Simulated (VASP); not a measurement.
Relaxed, unreconstructed slabs of Li (bcc). Level of theory: PBE GGA, VASP's PBE PAW potentials (set 64) (plane waves; VASP).

Slab and bulk use different k-meshes, so the surface energy is good to a few per cent at best.

Task: Order the faces (111) [14 atoms], (100) [10 atoms], (110) [4 atoms], (211) [10 atoms] by surface energy, lowest first.

Result: (100) [10 atoms] (0.43 J/m²), (110) [4 atoms] (0.49 J/m²), (211) [10 atoms] (0.53 J/m²), (111) [14 atoms] (0.54 J/m²). (211) and (111) lie within the uncertainty of each other, so their order isn't settled.

Task: And what are their work functions?

Result: (111) [14 atoms] 2.77 eV, (100) [10 atoms] 2.98 eV, (110) [4 atoms] 3.25 eV, (211) [10 atoms] 2.93 eV.

Runs of the series that failed, ran out of time, didn't relax or are held back are left out, and each face is given by its thickest slab.

The cell is a thin slab with vacuum, built from Li (bcc).
